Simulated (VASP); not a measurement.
These are PBE GGA, VASP's PBE PAW potentials (set 64) (plane waves; VASP) values and carry that method's errors.

VASP input:

POSCAR:
```
Si on Al
1.0
  7.6805940000   0.0000000000   0.0000000000
 -3.8402970000   6.6515890000   0.0000000000
  0.0000000000   0.0000000000  31.2698820000
Al Si
28 24
direct
  0.0000000000   0.0000000000   0.2398470000
  0.2380950000   0.0476190000   0.3146240000
  0.1904760000   0.2380950000   0.3894010000
  0.0000000000   0.0000000000   0.4641780000
  0.1428570000   0.4285710000   0.2398470000
  0.3809520000   0.4761900000   0.3146240000
  0.3333330000   0.6666670000   0.3894010000
  0.1428570000   0.4285710000   0.4641780000
  0.2857140000   0.8571430000   0.2398470000
  0.5238100000   0.9047620000   0.3146240000
  0.4761900000   0.0952380000   0.3894010000
  0.2857140000   0.8571430000   0.4641780000
  0.4285710000   0.2857140000   0.2398470000
  0.6666670000   0.3333330000   0.3146240000
  0.6190480000   0.5238100000   0.3894010000
  0.4285710000   0.2857140000   0.4641780000
  0.5714290000   0.7142860000   0.2398470000
  0.8095240000   0.7619050000   0.3146240000
  0.7619050000   0.9523810000   0.3894010000
  0.5714290000   0.7142860000   0.4641780000
  0.7142860000   0.1428570000   0.2398470000
  0.9523810000   0.1904760000   0.3146240000
  0.9047620000   0.3809520000   0.3894010000
  0.7142860000   0.1428570000   0.4641780000
  0.8571430000   0.5714290000   0.2398470000
  0.0952380000   0.6190480000   0.3146240000
  0.0476190000   0.8095240000   0.3894010000
  0.8571430000   0.5714290000   0.4641780000
  0.5000000000   0.5000000000   0.5596020000
  0.1666670000   0.3333330000   0.5345340000
  0.3333330000   0.6666670000   0.6598780000
  0.5000000000   0.5000000000   0.6348090000
  0.1666670000   0.3333330000   0.7601530000
  0.3333330000   0.6666670000   0.7350840000
  0.5000000000   1.0000000000   0.5596020000
  0.1666670000   0.8333330000   0.5345340000
  0.3333330000   0.1666670000   0.6598780000
  0.5000000000   0.0000000000   0.6348090000
  0.1666670000   0.8333330000   0.7601530000
  0.3333330000   0.1666670000   0.7350840000
  0.0000000000   0.5000000000   0.5596020000
  0.6666670000   0.3333330000   0.5345340000
  0.8333330000   0.6666670000   0.6598780000
  0.0000000000   0.5000000000   0.6348090000
  0.6666670000   0.3333330000   0.7601530000
  0.8333330000   0.6666670000   0.7350840000
  1.0000000000   1.0000000000   0.5596020000
  0.6666670000   0.8333330000   0.5345340000
  0.8333330000   0.1666670000   0.6598780000
  0.0000000000   0.0000000000   0.6348090000
  0.6666670000   0.8333330000   0.7601530000
  0.8333330000   0.1666670000   0.7350840000
```

INCAR:
```
! general
SYSTEM =Si on Al
PREC   =Normal
ENCUT  =350
LREAL  =Auto
LASPH  =T
SYMPREC=1E-4

! electronic loop
EDIFF  =1E-5
NELM   =100
NELMIN =4
ALGO   =Normal

! smearing
ISMEAR =1
SIGMA  =0.1

! functional
GGA    =PE

! ions
IBRION =2
NSW    =70
ISIF   =2
EDIFFG =-0.03

! output
LWAVE  =T
LCHARG =F

! other
LDIPOL =T
IDIPOL =3
DIPOL  =0.5 0.5 0.5
```

KPOINTS:
```
Automatic
0
Gamma
  4 4 1
0 0 0
```

POTCAR, in this order: Al Si (PBE.64 set). Program: vasp_std.

Output of the run:

**OSZICAR**
```
...
DAV:   6    -0.224975585999E+03   -0.14595E-03   -0.13302E-02  1144   0.222E-01    0.181E-01
DAV:   7    -0.224975419558E+03    0.16644E-03   -0.39087E-03  1312   0.103E-01    0.115E-01
DAV:   8    -0.224975820667E+03   -0.40111E-03   -0.47840E-03  1240   0.925E-02    0.106E-01
DAV:   9    -0.224975434608E+03    0.38606E-03   -0.49385E-03  1200   0.920E-02    0.499E-02
DAV:  10    -0.224975366342E+03    0.68266E-04   -0.43038E-04  1088   0.336E-02    0.182E-02
DAV:  11    -0.224975365189E+03    0.11529E-05   -0.24085E-05   792   0.115E-02
  22 F= -.22497537E+03 E0= -.22497073E+03  d E =-.190323E-01
       N       E                     dE             d eps       ncg     rms          rms(c)
DAV:   1    -0.224985468864E+03   -0.10103E-01   -0.48623E-01   944   0.146E+00    0.252E-01
DAV:   2    -0.225103582231E+03   -0.11811E+00   -0.66037E-01  1224   0.100E+00    0.158E+00
DAV:   3    -0.224993313829E+03    0.11027E+00   -0.90242E-01  1256   0.116E+00    0.313E-01
DAV:   4    -0.224989998759E+03    0.33151E-02   -0.63303E-02  1256   0.544E-01    0.191E-01
DAV:   5    -0.224986483972E+03    0.35148E-02   -0.84574E-03  1155   0.282E-01    0.883E-02
DAV:   6    -0.224986577983E+03   -0.94011E-04   -0.14668E-03  1240   0.865E-02    0.737E-02
DAV:   7    -0.224986574154E+03    0.38289E-05   -0.98150E-05  1296   0.225E-02
  23 F= -.22498657E+03 E0= -.22498152E+03  d E =-.112090E-01
       N       E                     dE             d eps       ncg     rms          rms(c)
DAV:   1    -0.224991059049E+03   -0.44811E-02   -0.24070E+00   944   0.327E+00    0.544E-01
DAV:   2    -0.225637573579E+03   -0.64651E+00   -0.36178E+00  1240   0.235E+00    0.342E+00
DAV:   3    -0.225025062658E+03    0.61251E+00   -0.43011E+00  1288   0.263E+00    0.606E-01
DAV:   4    -0.225013756427E+03    0.11306E-01   -0.26935E-01  1208   0.118E+00    0.427E-01
DAV:   5    -0.224998034304E+03    0.15722E-01   -0.36770E-02  1120   0.585E-01    0.201E-01
DAV:   6    -0.224998370806E+03   -0.33650E-03   -0.65877E-03  1304   0.183E-01    0.173E-01
DAV:   7    -0.224998349433E+03    0.21372E-04   -0.38542E-04  1352   0.451E-02    0.128E-01
DAV:   8    -0.224998349519E+03   -0.85868E-07   -0.47522E-04  1128   0.464E-02    0.658E-02
DAV:   9    -0.224998216348E+03    0.13317E-03   -0.51928E-04  1120   0.368E-02    0.360E-02
DAV:  10    -0.224998221176E+03   -0.48276E-05   -0.57037E-05  1040   0.157E-02
  24 F= -.22499822E+03 E0= -.22499245E+03  d E =-.228560E-01
       N       E                     dE             d eps       ncg     rms          rms(c)
DAV:   1    -0.225003466150E+03   -0.52498E-02   -0.17154E-01   944   0.866E-01    0.145E-01
DAV:   2    -0.225005776904E+03   -0.23108E-02   -0.17620E-02  1160   0.287E-01    0.178E-01
DAV:   3    -0.225015690849E+03   -0.99139E-02   -0.93376E-02  1336   0.385E-01    0.426E-01
DAV:   4    -0.225006013061E+03    0.96778E-02   -0.86873E-02  1320   0.434E-01    0.142E-01
DAV:   5    -0.225004363109E+03    0.16500E-02   -0.52706E-03  1344   0.164E-01    0.410E-02
DAV:   6    -0.225004399785E+03   -0.36676E-04   -0.52134E-04  1080   0.514E-02    0.323E-02
DAV:   7    -0.225004396103E+03    0.36816E-05   -0.61137E-05  1120   0.175E-02
  25 F= -.22500440E+03 E0= -.22499852E+03  d E =-.617493E-02
       N       E                     dE             d eps       ncg     rms          rms(c)
DAV:   1    -0.225006134076E+03   -0.17343E-02   -0.20825E-01   962   0.955E-01    0.162E-01
DAV:   2    -0.225010707256E+03   -0.45732E-02   -0.31430E-02  1152   0.337E-01    0.284E-01
DAV:   3    -0.225017997740E+03   -0.72905E-02   -0.12218E-01  1280   0.449E-01    0.407E-01
DAV:   4    -0.225008908209E+03    0.90895E-02   -0.78838E-02  1264   0.449E-01    0.144E-01
DAV:   5    -0.225007168149E+03    0.17401E-02   -0.53230E-03  1296   0.174E-01    0.474E-02
DAV:   6    -0.225007208763E+03   -0.40614E-04   -0.62051E-04  1088   0.551E-02    0.349E-02
DAV:   7    -0.225007205623E+03    0.31396E-05   -0.70132E-05  1168   0.187E-02
  26 F= -.22500721E+03 E0= -.22500123E+03  d E =-.898445E-02
       N       E                     dE             d eps       ncg     rms          rms(c)
DAV:   1    -0.225010705072E+03   -0.34963E-02   -0.18389E-01   970   0.884E-01    0.149E-01
DAV:   2    -0.225016888035E+03   -0.61830E-02   -0.40895E-02  1168   0.333E-01    0.344E-01
DAV:   3    -0.225018371490E+03   -0.14835E-02   -0.11488E-01  1264   0.439E-01    0.322E-01
DAV:   4    -0.225012719156E+03    0.56523E-02   -0.45374E-02  1272   0.369E-01    0.106E-01
DAV:   5    -0.225011552745E+03    0.11664E-02   -0.27583E-03  1248   0.154E-01    0.413E-02
DAV:   6    -0.225011577031E+03   -0.24286E-04   -0.43354E-04  1160   0.481E-02    0.248E-02
DAV:   7    -0.225011581118E+03   -0.40871E-05   -0.31902E-05   944   0.145E-02
  27 F= -.22501158E+03 E0= -.22500558E+03  d E =-.437549E-02
       N       E                     dE             d eps       ncg     rms          rms(c)
DAV:   1    -0.225012228607E+03   -0.65158E-03   -0.86365E-02   962   0.607E-01    0.103E-01
DAV:   2    -0.225014597317E+03   -0.23687E-02   -0.16142E-02  1152   0.221E-01    0.209E-01
DAV:   3    -0.225016414726E+03   -0.18174E-02   -0.52259E-02  1280   0.296E-01    0.243E-01
DAV:   4    -0.225013205871E+03    0.32089E-02   -0.25317E-02  1264   0.266E-01    0.757E-02
DAV:   5    -0.225012636567E+03    0.56930E-03   -0.13687E-03  1288   0.106E-01    0.293E-02
DAV:   6    -0.225012649024E+03   -0.12457E-04   -0.19409E-04  1144   0.327E-02    0.169E-02
DAV:   7    -0.225012652688E+03   -0.36639E-05   -0.13646E-05   704   0.987E-03
  28 F= -.22501265E+03 E0= -.22500660E+03  d E =-.544706E-02
       N       E                     dE             d eps       ncg     rms          rms(c)
DAV:   1    -0.225014208466E+03   -0.15594E-02   -0.14548E-01   970   0.770E-01    0.123E-01
DAV:   2    -0.225015515809E+03   -0.13073E-02   -0.10704E-02  1160   0.235E-01    0.103E-01
DAV:   3    -0.225024833048E+03   -0.93172E-02   -0.67075E-02  1360   0.350E-01    0.433E-01
DAV:   4    -0.225015366603E+03    0.94664E-02   -0.43326E-02  1376   0.254E-01    0.622E-02
DAV:   5    -0.225014970072E+03    0.39653E-03   -0.83197E-04  1208   0.116E-01    0.357E-02
DAV:   6    -0.225014963067E+03    0.70050E-05   -0.42915E-04  1120   0.478E-02    0.202E-02
DAV:   7    -0.225014968798E+03   -0.57308E-05   -0.46232E-05  1024   0.162E-02
  29 F= -.22501497E+03 E0= -.22500872E+03  d E =-.231611E-02
       N       E                     dE             d eps       ncg     rms          rms(c)
DAV:   1    -0.225015067525E+03   -0.10446E-03   -0.36494E-02   970   0.386E-01    0.623E-02
DAV:   2    -0.225016088218E+03   -0.10207E-02   -0.57826E-03  1160   0.145E-01    0.121E-01
DAV:   3    -0.225015536409E+03    0.55181E-03   -0.97153E-03  1208   0.138E-01    0.779E-02
DAV:   4    -0.225015403160E+03    0.13325E-03   -0.94655E-04  1184   0.691E-02    0.366E-02
DAV:   5    -0.225015261157E+03    0.14200E-03   -0.29505E-04  1163   0.602E-02    0.179E-02
DAV:   6    -0.225015265547E+03   -0.43900E-05   -0.87053E-05  1128   0.198E-02
  30 F= -.22501527E+03 E0= -.22500894E+03  d E =-.261286E-02
       N       E                     dE             d eps       ncg     rms          rms(c)
DAV:   1    -0.225016491550E+03   -0.12304E-02   -0.13828E-01   946   0.774E-01    0.106E-01
DAV:   2    -0.225021947826E+03   -0.54563E-02   -0.33403E-02  1152   0.284E-01    0.309E-01
DAV:   3    -0.225017920619E+03    0.40272E-02   -0.45295E-02  1208   0.296E-01    0.116E-01
DAV:   4    -0.225017860272E+03    0.60347E-04   -0.92778E-03  1344   0.194E-01    0.925E-02
DAV:   5    -0.225017163725E+03    0.69655E-03   -0.18118E-03  1243   0.114E-01    0.360E-02
DAV:   6    -0.225017174945E+03   -0.11220E-04   -0.22219E-04  1136   0.361E-02    0.176E-02
DAV:   7    -0.225017180211E+03   -0.52654E-05   -0.27906E-05   872   0.124E-02
  31 F= -.22501718E+03 E0= -.22501065E+03  d E =-.191466E-02
```

File OUTCAR:
```
------------------------ aborting loop because EDIFF is reached ----------------------------------------
  FORCE on cell =-STRESS in cart. coord.  units (eV):
  Direction    XX          YY          ZZ          XY          YZ          ZX
  --------------------------------------------------------------------------------------
  Total       -9.1595997     -9.1595983     -2.3411443     -0.0000010      0.0000000      0.0000000
  in kB       -9.1862999     -9.1862984     -2.3479688     -0.0000010      0.0000000      0.0000000
  external PRESSURE =      -6.9068557 kB  Pullay stress =       0.0000000 kB
  volume of cell :     1597.52
      direct lattice vectors                 reciprocal lattice vectors
     7.680594000  0.000000000  0.000000000     0.130198263  0.075170008  0.000000000
    -3.840297000  6.651589000  0.000000000     0.000000000  0.150340016  0.000000000
     0.000000000  0.000000000 31.269882000     0.000000000  0.000000000  0.031979654
 POSITION                                       TOTAL-FORCE (eV/Angst)
 -----------------------------------------------------------------------------------
      0.00000      0.00000      7.43624        -0.000000      0.000000      0.008251
      1.65609      0.29949      9.79299        -0.003192      0.006583      0.017773
      0.53789      1.58075     12.05250         0.007716      0.002096      0.016026
      0.00000      0.00000     14.45025        -0.000000      0.000000     -0.002386
     -0.52529      2.83245      7.44336        -0.002973      0.004161      0.000051
      1.08926      3.15132      9.79589         0.004865      0.000452      0.013419
     -0.00000      4.43439     12.03027        -0.000000      0.000000      0.022241
     -0.56398      2.84739     14.36467        -0.002828      0.005889     -0.006707
     -1.12468      5.69028      7.44336         0.005090      0.000494      0.000051
      0.56654      6.01925      9.79589        -0.002824      0.003987      0.013419
      3.30196      0.65601     12.04769        -0.006189     -0.002863      0.013323
     -1.09240      5.71632     14.36467         0.006514     -0.000496     -0.006707
      2.20038      1.89781      7.45700        -0.000257     -0.003370      0.001394
      3.84030      2.21719      9.79829        -0.000000      0.000000      0.015010
      2.75744      3.46401     12.04769         0.000615      0.006791      0.013323
      2.15893      1.91435     14.41061         0.001643     -0.004027      0.002501
      1.64997      4.78045      7.44336        -0.002118     -0.004655      0.000051
      3.27162      5.06763      9.79299         0.007296     -0.000527      0.017773
      2.20238      6.32704     12.05250        -0.005673      0.005635      0.016026
      1.65638      4.73947     14.36467        -0.003686     -0.005394     -0.006707
      4.93685      0.95668      7.45700         0.003047      0.001462      0.001394
      6.59319      1.28447      9.79299        -0.004105     -0.006055      0.017773
      5.46150      2.53157     12.04769         0.005574     -0.003929      0.013323
      4.94326      0.91251     14.41061         0.002666      0.003436      0.002501
      4.38366      3.79710      7.45700        -0.002789      0.001908      0.001394
     -1.65580      4.13260      9.79589        -0.002041     -0.004439      0.013419
     -2.74027      5.39539     12.05250        -0.002043     -0.007730      0.016026
      4.41871      3.82473     14.41061        -0.004309      0.000591      0.002501
      1.92958      3.30435     17.60205         0.004486      0.015465     -0.009860
     -0.00989      2.23264     16.76743        -0.007882      0.005737     -0.012841
     -0.00000      4.43439     20.70983        -0.000000      0.000000      0.000701
      1.92625      3.30471     19.98333        -0.001945      0.008656     -0.011289
      0.00605      2.26901     23.95386        -0.008507     -0.000336     -0.000064
     -0.00000      4.43439     23.10041        -0.000000      0.000000      0.002800
      3.85416      0.01889     17.60205        -0.015636     -0.003847     -0.009860
     -1.90182      5.54384     16.76743         0.008909      0.003957     -0.012841
      1.92720      1.09673     20.78253        -0.007841     -0.007348     -0.021392
      3.85550      0.01582     19.98333        -0.006524     -0.006012     -0.011289
     -1.87830      5.51185     23.95386         0.003963      0.007535     -0.000064
      1.84907      1.06038     23.19503         0.008415      0.002933     -0.008784
      5.73716      3.32835     17.60205         0.011150     -0.011618     -0.009860
      3.84030      2.21719     16.63413        -0.000000      0.000000      0.016426
      3.82649      4.43422     20.78253        -0.002443      0.010465     -0.021392
      5.73914      3.33105     19.98333         0.008469     -0.002644     -0.011289
      3.84030      2.21719     23.37392         0.000000      0.000000     -0.000899
      3.83407      4.52005     23.19503        -0.001667     -0.008754     -0.008784
      0.00000      0.00000     17.56741        -0.000000      0.000000     -0.016867
      1.91172      5.52669     16.76743        -0.001027     -0.009694     -0.012841
      5.76720      1.12064     20.78253         0.010284     -0.003116     -0.021392
      0.00000      0.00000     19.97567        -0.000000      0.000000     -0.025925
      1.87226      5.52232     23.95386         0.004544     -0.007199     -0.000064
      5.83774      1.07116     23.19503        -0.006748      0.005821     -0.008784
 -----------------------------------------------------------------------------------
    total drift:                                0.000139     -0.000077      0.000829
  FREE ENERGIE OF THE ION-ELECTRON SYSTEM (eV)
  ---------------------------------------------------
  free  energy   TOTEN  =      -225.0171802105 eV

  energy  without entropy=     -224.9976003650  energy(sigma->0) =     -225.01065360

 reached required accuracy - stopping structural energy minimisation
```
(Selected blocks of OUTCAR.)

CONTCAR:
```
Si on Al
   1.00000000000000
     7.6805940000000001    0.0000000000000000    0.0000000000000000
    -3.8402970000000001    6.6515890000000004    0.0000000000000000
     0.0000000000000000    0.0000000000000000   31.2698819999999991
  Al              Si
    28    24
Direct
     0.0000000000000000    0.0000000000000000    0.2378083051327810
     0.2381321771656076    0.0450248093719171    0.3131764943211582
     0.1888574462435690    0.2376498457631995    0.3854347242766017
     0.0000000000000000    0.0000000000000000    0.4621141266496993
     0.1445234021472664    0.4258306462617368    0.2380361874693739
     0.3787043243282406    0.4737695009427220    0.3132690797135047
     0.3333330000000032    0.6666669999999968    0.3847239758787699
     0.1406086180176763    0.4280761461815378    0.4593770273530331
     0.2813072441144704    0.8554765978527338    0.2380361874693739
     0.5262304990572780    0.9049348233855189    0.3132690797135047
     0.4792211588492839    0.0986243185657172    0.3852810204517140
     0.2874675281638617    0.8593913819823240    0.4593770273530331
     0.4291443724182500    0.2853165352545805    0.2384724213589365
     0.6666669999999968    0.3333330000000032    0.3133460171465835
     0.6194031597164331    0.5207788411507162    0.3852810204517140
     0.4249901124868043    0.2878027740597228    0.4608463874779518
     0.5741693537382631    0.7186927558855299    0.2380361874693739
     0.8068926322063165    0.7618678228343922    0.3131764943211582
     0.7623501542368006    0.9512076004803767    0.3854347242766017
     0.5719238538184620    0.7125324718361384    0.4593770273530331
     0.7146834647454195    0.1438278371636696    0.2384724213589365
     0.9549751906280829    0.1931073677936835    0.3131764943211582
     0.9013756814342826    0.3805968402835670    0.3852810204517140
     0.7121972259402772    0.1371873384270814    0.4608463874779518
     0.8561721628363305    0.5708556275817499    0.2384724213589365
     0.0950651766144813    0.6212956756717597    0.3132690797135047
     0.0487923995196234    0.8111425537564312    0.3854347242766017
     0.8628126615729184    0.5750098875131955    0.4608463874779518
     0.4996156055060097    0.4967754723947634    0.5629075336689643
     0.1665394649795623    0.3356550479582604    0.5362167112404537
     0.3333330000000032    0.6666669999999968    0.6622932428174997
     0.4992094372552238    0.4968306705432904    0.6390599548053009
     0.1713484142709347    0.3411223128496602    0.7660361252929132
     0.3333330000000032    0.6666669999999968    0.7387429805001252
     0.5032245276052367    0.0028401331112465    0.5629075336689643
     0.1691165829786885    0.8334605350204378    0.5362167112404537
     0.3333587187600554    0.1648824228389373    0.6646182107350241
     0.5031693294567093    0.0023787667119334    0.6390599548053009
     0.1697748985787160    0.8286515857290656    0.7660361252929132
     0.3204549750928907    0.1594177628769440    0.7417691503321531
     0.9971598668887532    0.5003843944939903    0.5629075336689643
     0.6666669999999968    0.3333330000000032    0.5319537163175834
     0.8315227040788915    0.6666412812399447    0.6646182107350241
     0.9976212332880665    0.5007905627447760    0.6390599548053009
     0.6666669999999968    0.3333330000000032    0.7474899188422356
     0.8389617877840627    0.6795450249071092    0.7417691503321531
     0.0000000000000000    0.0000000000000000    0.5617997249509212
     0.6643449520417394    0.8308834170213117    0.5362167112404537
     0.8351175771610625    0.1684772959211084    0.6646182107350241
     0.0000000000000000    0.0000000000000000    0.6388149062725165
     0.6588776871503398    0.8302251014212839    0.7660361252929132
     0.8405822371230560    0.1610382122159372    0.7417691503321531
```

The cell is a model stack of an Al(111) slab and a Si(111) slab, with vacuum between their outer faces. Both share silicon's in-plane lattice, so the aluminium is stretched to fit, and the cell was held fixed while the atoms relaxed. The silicon's outer face is bare, without hydrogen, and the run has no spin polarisation.
